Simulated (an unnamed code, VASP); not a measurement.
# Cross-check of Mo (Mo(110), 5 layers) between VASP and the unnamed code, part 2 of 2

One calculation is typed for both programs; each brings its own data sets. How far apart do they land? Of the first pair: The structure shown is the start of the unnamed-code relaxation below; VASP solves that cell, so the two are compared at the walk's first step.

VASP 6.6.1 and the unnamed code.

So far: Set-up; the unnamed code: relaxation, PBE; VASP: single point, PBE, start cell, pair 1.

### Step 3. VASP: single point, PBE, start cell, pair 1 (continued)

Level of this step: PBE; plane waves and PAW (Mo_sv) (VASP).

Numbers of over 12 decimals in the logs are rounded to 6 here.

Parts of OUTCAR (step 3):

```text
ion  position               nearest neighbor table
   1  0.000  0.000  0.321-   2 2.73   2 2.73   2 3.15   2 3.15
   2  0.500  0.500  0.411-   1 2.73   1 2.73   3 2.73   3 2.73   1 3.15   1 3.15   3 3.15   3 3.15

  LATTYP: Found a base centered orthorhombic cell.
 ALAT       =     3.1500000000
 B/A-ratio  =     1.4142135623
 C/A-ratio  =     7.9077922041

 Subroutine GETGRP returns: Found  8 space group operations
 (whereof  8 operations were pure point group operations)

The static configuration has the point symmetry D_2h.

 Found     31 irreducible k-points:

   k-points           NKPTS =     31   k-points in BZ     NKDIM =     31   number of bands    NBANDS=     43

   dimension x,y,z NGX =    18 NGY =   18 NGZ =  162
   dimension x,y,z NGXF=    36 NGYF=   36 NGZF=  324

   ENCUT  =  400.0 eV  29.40 Ry    5.42 a.u.   4.45  4.45 40.62*2*pi/ulx,y,z

   NELECT =      70.0000    total number of electrons

 k-points in reciprocal lattice and weights: Automatic mesh
   0.00000000  0.00000000  0.00000000       0.010
   0.10000000  0.00000000  0.00000000       0.040
   0.20000000  0.00000000  0.00000000       0.040
   0.30000000  0.00000000  0.00000000       0.040
   0.40000000  0.00000000  0.00000000       0.040
   0.50000000  0.00000000  0.00000000       0.020
   0.10000000  0.10000000  0.00000000       0.020
   0.20000000  0.10000000  0.00000000       0.040
   0.30000000  0.10000000  0.00000000       0.040
[...]
-0.40000000  0.40000000  0.00000000       0.020
   0.50000000  0.50000000  0.00000000       0.010

 dipolmoment           0.000000      0.000000      0.000013 electrons x Angstroem

 average (electrostatic) potential at core
       1 -78.5101       2 -78.7274       3 -78.6786       4 -78.7273       5 -78.5099

 E-fermi :   3.1541

 k-point     1 :       0.0000    0.0000    0.0000
  band No.  band energies     occupation
    ...
     32       1.6824      2.00000
     33       1.7667      2.00000
     34       2.0826      1.99996
     35       2.3339      1.99945
     36       3.0593      1.44173
     37       3.4792      0.07461
     38       4.2325      0.00004
     39       4.3912      0.00001
     40       4.4107      0.00001
     41       4.4848      0.00000
    ...

 k-point     2 :       0.1000    0.0000    0.0000
  band No.  band energies     occupation
    ...
     32       1.5684      2.00000
     33       1.8877      1.99999
     34       1.9836      1.99998
     35       2.3951      1.99899
     36       2.9147      1.83277
     37       3.4572      0.09213
     38       3.4911      0.06650
     39       4.0913      0.00017
     40       4.1706      0.00008
     41       4.5019      0.00000
    ...

 k-point     3 :       0.2000    0.0000    0.0000
  band No.  band energies     occupation
    ...
     33       1.5622      2.00000
     34       2.0284      1.99997
     35       2.1917      1.99987
     36       2.9792      1.70374
     37       3.2051      0.75042
     38       4.0569      0.00024
     39       4.0851      0.00018
     40       4.1831      0.00007
     41       4.2661      0.00003
     42       4.5049      0.00000
    ...

  Total       -3.6453923     -3.2562629     -1.9022652      0.0000000      0.0000000      0.0000000
  in kB      -33.4181913    -29.8509481    -17.4385241      0.0000000      0.0000000      0.0000000
  external PRESSURE =     -26.9025545 kB  Pullay stress =       0.0000000 kB

  energy-cutoff  :      400.00
  volume of cell :      174.77
      direct lattice vectors                 reciprocal lattice vectors
     2.227386361 -1.575000000  0.000000000     0.224478343 -0.317460317  0.000000000
     2.227386361  1.575000000  0.000000000     0.224478343  0.317460317  0.000000000
     0.000000000  0.000000000 24.909545443     0.000000000  0.000000000  0.040145253

 POSITION                                       TOTAL-FORCE (eV/Angst)
 -----------------------------------------------------------------------------------
      0.00000      0.00000      8.00000         0.000000     -0.000000      0.471562
      2.22739      0.00000     10.22739         0.000000     -0.000000     -0.631732
      0.00000      0.00000     12.45477        -0.000000      0.000000      0.000000
      2.22739      0.00000     14.68216         0.000000     -0.000000      0.631732
      0.00000      0.00000     16.90955         0.000000     -0.000000     -0.471562
 -----------------------------------------------------------------------------------
    total drift:                                0.000000      0.000000      0.003937

  FREE ENERGIE OF THE ION-ELECTRON SYSTEM (eV)
  ---------------------------------------------------
  free  energy   TOTEN  =       -52.2299341883 eV

  energy  without entropy=      -52.0721042033  energy(sigma->0) =      -52.15101920

 vacuum level on the upper side and lower side of the slab         7.820         7.819

 total charge
# of ion       s       p       d       tot
------------------------------------------
    1        2.371   6.127   3.891  12.389
    2        2.380   6.205   3.905  12.491
    3        2.380   6.205   3.919  12.503
    4        2.380   6.205   3.905  12.491
    5        2.371   6.127   3.891  12.389
--------------------------------------------------
tot         11.881  30.869  19.512  62.262

[... 3 further parts left out ...]
```

### Step 4. Differences

Known differences besides the potentials themselves: the cutoff is 420 eV in the unnamed code and 400 eV in VASP. Total energies have different zeros and are not compared.

Forces (eV/Å; atoms numbered as in POSCAR):

| atom | unnamed code x, y, z | VASP x, y, z |
| --- | --- | --- |
| Mo1 | 0.000, 0.000, 0.496 | 0.000, 0.000, 0.472 |
| Mo2 | 0.000, 0.000, -0.629 | 0.000, 0.000, -0.632 |
| Mo3 | 0.000, 0.000, 0.000 | 0.000, 0.000, 0.000 |
| Mo4 | 0.000, 0.000, 0.629 | 0.000, 0.000, 0.632 |
| Mo5 | 0.000, 0.000, -0.496 | 0.000, 0.000, -0.472 |

The forces differ by 8.9 meV/Å r.m.s., which is 3.1 % of the r.m.s. force of 0.288 eV/Å (both taken over all components). Where the cell holds vacuum, a pressure given here is an average over it and none of the material.

### Step 5. The unnamed code: relaxation, PBE

This run makes the geometry at which the two programs are then compared.

The structure compared here is the end of the unnamed-code relaxation.

This is the run of step 2 again, met here at its other cell.

### Step 6. VASP: single point, PBE, relaxed atoms in a fixed cell, pair 2

The same cell, functional, mesh and smearing now go to VASP, with its own data sets.

The input, INCAR:

```
SYSTEM = Mo
PREC = Accurate
ENCUT = 400
EDIFF = 1E-06
NELM = 120
ISMEAR = -1
SIGMA = 0.1
LREAL = .FALSE.
ALGO = Normal
GGA = PE
NBANDS = 43
LASPH = .TRUE.
LORBIT = 11
LWAVE = .FALSE.
LCHARG = .FALSE.
ISIF = 2
LDIPOL = .TRUE.
IDIPOL = 3
DIPOL = 0.5 0.5 0.5
LVHAR = .TRUE.
GGA_COMPAT = .FALSE.
NELMDL = -8
KPAR = 2
```

The input, POSCAR:

```
Mo
1.0
    2.2273863607     -1.5750000000      0.0000000000
    2.2273863607      1.5750000000      0.0000000000
    0.0000000000      0.0000000000     24.9095454430
Mo
5
Direct
    0.0000000000      0.0000000000      0.3211620227
    0.5000000000      0.5000000000      0.4105810114
    0.0000000000      0.0000000000      0.5000000000
    0.5000000000      0.5000000000      0.5905186518
    0.0000000000      0.0000000000      0.6765726873
```

The input, KPOINTS:

```
Automatic mesh
0
Gamma
10 10 1
0 0 0
```

Potentials, in the order of the species: Mo_sv (PBE family, release 64).

Started as:

```sh
mpirun -np 2 vasp_std
```

The program printed:

```text
[... set-up lines as in an earlier step ...]
 entering main loop
       N       E                     dE             d eps       ncg     rms          rms(c)
DAV:   1     0.670621246065E+03    0.67062E+03   -0.41757E+04  3506   0.126E+03
DAV:   2    -0.327069463422E+02   -0.70333E+03   -0.68882E+03  3059   0.432E+02
DAV:   3    -0.554503945338E+02   -0.22743E+02   -0.22131E+02  3600   0.674E+01
DAV:   4    -0.561254834128E+02   -0.67509E+00   -0.66066E+00  3500   0.922E+00
[...]
DAV:  32    -0.522516774248E+02   -0.33270E-05   -0.17858E-07  1617   0.197E-03    0.799E-04
DAV:  33    -0.522516788729E+02   -0.14481E-05   -0.10444E-07  1587   0.110E-03    0.403E-04
DAV:  34    -0.522516793724E+02   -0.49952E-06   -0.39596E-08  1548   0.639E-04
   1 F= -.52251679E+02 E0= -.52174442E+02  d E =-.154475E+00
```

Parts of OUTCAR (step 6):

```text
  Total       -2.7821859     -2.7301046     -1.1273996      0.0000000      0.0000000      0.0000000
  in kB      -25.5049696    -25.0275277    -10.3351440      0.0000000      0.0000000      0.0000000
  external PRESSURE =     -20.2892137 kB  Pullay stress =       0.0000000 kB

 POSITION                                       TOTAL-FORCE (eV/Angst)
 -----------------------------------------------------------------------------------
      0.00000      0.00000      8.00000        -0.000000      0.000000      0.489543
      2.22739      0.00000     10.22739         0.000000      0.000000     -0.649474
      0.00000      0.00000     12.45477        -0.000000      0.000000      0.135649
      2.22739      0.00000     14.70955        -0.000000      0.000000     -0.007766
      0.00000      0.00000     16.85312        -0.000000      0.000000      0.032048
 -----------------------------------------------------------------------------------
    total drift:                               -0.000000     -0.000000     -0.000082

  FREE ENERGIE OF THE ION-ELECTRON SYSTEM (eV)
  ---------------------------------------------------
  free  energy   TOTEN  =       -52.2516793724 eV

  energy  without entropy=      -52.0972048279  energy(sigma->0) =      -52.17444210

[... 2 parts as in an earlier step ...]

[... 1 further part left out ...]
[key lines of the parts left out:]
E-fermi :   3.1844
```

### Step 7. Differences

Compared:

| quantity | unnamed code | VASP | difference |
| --- | --- | --- | --- |
| work function, lower of the two faces (eV) | 4.55 | 4.55 | 0.00 |
| work function, higher of the two faces (eV) | 4.66 | 4.66 | 0.00 |

Forces (eV/Å; atoms numbered as in POSCAR):

| atom | unnamed code x, y, z | VASP x, y, z |
| --- | --- | --- |
| Mo1 | 0.000, 0.000, 0.514 | 0.000, 0.000, 0.490 |
| Mo2 | 0.000, 0.000, -0.646 | 0.000, 0.000, -0.649 |
| Mo3 | 0.000, 0.000, 0.134 | 0.000, 0.000, 0.136 |
| Mo4 | 0.000, 0.000, -0.003 | 0.000, 0.000, -0.008 |
| Mo5 | 0.000, 0.000, 0.002 | 0.000, 0.000, 0.032 |

The forces differ by 10 meV/Å r.m.s., which is 4.8 % of the r.m.s. force of 0.213 eV/Å (both taken over all components). Where the cell holds vacuum, a pressure given here is an average over it and none of the material.

### Step 8. Outcome

```
r.m.s. force difference (single point, PBE, start cell, pair 1)                    : 3.1 % of the r.m.s. force
r.m.s. force difference (single point, PBE, relaxed atoms in a fixed cell, pair 2) : 4.8 % of the r.m.s. force
```

**Reading.** The r.m.s. force difference is 4.8 % of the r.m.s. force (single point, PBE, relaxed atoms in a fixed cell, pair 2), beyond the 3 % picked in this series as the mark of a large difference. How closely two codes agree says nothing of how well the functional describes the real material.

[Lines on the potential files, build, host, timing and source positions are cut from VASP's logs without a mark.]

[Logs are printed without paths, hosts, clocks, repeated set-up lines and the standing remarks that a program may print on its own settings, such as how far it seeks lower states.]

[Hosts, paths, dates, database ids (printed as entryN), source tags and the programs' standing remarks are cut or masked in the printed files.]

[VASP runs that did not converge can be left out without a line of their own.]
